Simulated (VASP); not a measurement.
Computed with PBE GGA, VASP's PBE PAW potentials (set 64) (plane waves; VASP 6.6.1).

A VASP calculation is set up with these files.

### INCAR
```
# general
SYSTEM = Ca(211) slab
PREC   = Normal
ENCUT  = 400
LREAL  = F
LASPH  = T

# electronic loop
EDIFF  = 1E-6
NELM   = 100
NELMIN = 4
ALGO   = Normal

# smearing
ISMEAR = 1
SIGMA  = 0.1

# functional
GGA    = PE

# output
LWAVE  = F
LCHARG = F
LORBIT = 11
LVHAR  = T

# other
LDIPOL = T
IDIPOL = 3
DIPOL  = 0.5 0.5 0.5
```

KPOINTS:
```
Automatic
0
gamma
  3 7 1
0 0 0
```

**POSCAR**
```
Ca(211) slab
23.8738910
  0.4008295872   0.0000000000   0.0000000000
  0.0000000000   0.1636379921   0.0000000000
  0.0000000000   0.0000000000   0.9999999888
Ca
8
direct
  0.8280301189   0.2500000000   0.3395549865
  0.1592904945   0.7500000000   0.3833836661
  0.4996384229   0.2500000000   0.4298290969
  0.8324396933   0.7500000000   0.4762503100
  0.1675603067   0.2500000000   0.5237496900
  0.5003615771   0.7500000000   0.5701709031
  0.8407095055   0.2500000000   0.6166163339
  0.1719698811   0.7500000000   0.6604450135
```

POTCAR, in this order: Ca_sv (PBE.64 set). Program: vasp_std. Read from the step before: WAVECAR.

The run wrote:

File OSZICAR:
```
       N       E                     dE             d eps       ncg     rms          rms(c)
DAV:   1    -0.130041169028E+02   -0.13004E+02   -0.91830E-05   880   0.323E-02    0.113E-02
DAV:   2    -0.130040940837E+02    0.22819E-04   -0.12220E-04   856   0.348E-02    0.469E-03
DAV:   3    -0.130040925756E+02    0.15081E-05   -0.11333E-05   696   0.115E-02    0.156E-03
DAV:   4    -0.130040926601E+02   -0.84488E-07   -0.10130E-06   632   0.337E-03
   1 F= -.13004093E+02 E0= -.13004833E+02  d E =0.222145E-02
```

OUTCAR:
```
------------------------ aborting loop because EDIFF is reached ----------------------------------------
  FORCE on cell =-STRESS in cart. coord.  units (eV):
  Direction    XX          YY          ZZ          XY          YZ          ZX
  --------------------------------------------------------------------------------------
  Total       -0.7880441     -0.3067821      0.0073077      0.0000000      0.0000000      0.2050189
  in kB       -1.4146454     -0.5507152      0.0131183      0.0000000      0.0000000      0.3680366
  external PRESSURE =      -0.6507474 kB  Pullay stress =       0.0000000 kB
  volume of cell :      892.51
      direct lattice vectors                 reciprocal lattice vectors
     9.569361875  0.000000000  0.000000000     0.104500176  0.000000000  0.000000000
     0.000000000  3.906675586  0.000000000     0.000000000  0.255972112  0.000000000
     0.000000000  0.000000000 23.873890732     0.000000000  0.000000000  0.041886763
 POSITION                                       TOTAL-FORCE (eV/Angst)
 -----------------------------------------------------------------------------------
      7.92372      0.97667      8.10650        -0.012924      0.000000     -0.007258
      1.52431      2.93001      9.15286        -0.011130     -0.000000     -0.011011
      4.78122      0.97667     10.26169        -0.006824      0.000000      0.005653
      7.96592      2.93001     11.36995        -0.020132      0.000000      0.005628
      1.60345      0.97667     12.50394         0.020132     -0.000000     -0.005628
      4.78814      2.93001     13.61220         0.006824      0.000000     -0.005653
      8.04505      0.97667     14.72103         0.011130      0.000000      0.011011
      1.64564      2.93001     15.76739         0.012924      0.000000      0.007258
 -----------------------------------------------------------------------------------
    total drift:                                0.000000      0.000000      0.000000
  FREE ENERGIE OF THE ION-ELECTRON SYSTEM (eV)
  ---------------------------------------------------
  free  energy   TOTEN  =       -13.0040926601 eV

  energy  without entropy=      -13.0063141112  energy(sigma->0) =      -13.00483314

 total charge

# of ion       s       p       d       tot
------------------------------------------
    1        2.100   5.823   0.133   8.056
    2        2.094   5.825   0.147   8.066
    3        2.089   5.828   0.152   8.069
    4        2.085   5.831   0.167   8.083
    5        2.085   5.831   0.167   8.083
    6        2.089   5.828   0.152   8.069
    7        2.094   5.825   0.147   8.066
    8        2.100   5.823   0.133   8.056
--------------------------------------------------
tot         16.736  46.612   1.198  64.546
```
(Selected blocks of OUTCAR.)

File OUTCAR:
```
 val. band max:       -0.8758393867   @ k =   0.0000   0.2857   0.0000

 cond. band min:      -0.8297519675   @ k =   0.0000   0.0000   0.0000


 Fermi energy:        -0.8411477285

 k-point     1 :       0.0000    0.0000    0.0000
  band No.  band energies     occupation
      1     -43.5626      2.00000
      2     -43.5626      2.00000
      3     -43.3040      2.00000
      4     -43.3040      2.00000
      5     -43.1380      2.00000
      6     -43.1331      2.00000
      7     -42.8076      2.00000
      8     -42.8034      2.00000
      9     -24.5837      2.00000
     10     -24.5837      2.00000
     11     -24.5478      2.00000
     12     -24.5477      2.00000
     13     -24.4486      2.00000
     14     -24.4486      2.00000
     15     -24.3493      2.00000
     16     -24.3480      2.00000
     17     -24.2571      2.00000
     18     -24.2562      2.00000
     19     -24.2165      2.00000
     20     -24.2163      2.00000
     21     -24.1861      2.00000
     22     -24.1301      2.00000
     23     -24.1030      2.00000
     24     -24.0931      2.00000
     25     -24.0707      2.00000
     26     -24.0569      2.00000
     27     -23.8222      2.00000
     28     -23.8064      2.00000
     29     -23.7979      2.00000
     30     -23.7679      2.00000
     31     -23.7605      2.00000
     32     -23.7485      2.00000
     33      -4.6456      2.00000
     34      -3.7574      2.00000
     35      -2.9693      2.00000
     36      -2.9585      2.00000
     37      -2.5233      2.00000
     38      -2.1249      2.00000
     39      -2.0554      2.00000
     40      -1.5704      2.00000
     41      -0.8298      0.80850
     42      -0.7367     -0.05830
     43      -0.3516     -0.00000
     44      -0.2990     -0.00000
     45      -0.2477     -0.00000
     46      -0.2311     -0.00000
     47       0.0087     -0.00000
     48       0.0205     -0.00000

 k-point     2 :       0.3333    0.0000    0.0000
  band No.  band energies     occupation
...
```

The cell is a thin slab with vacuum, built from Ca (fcc): (211) face.
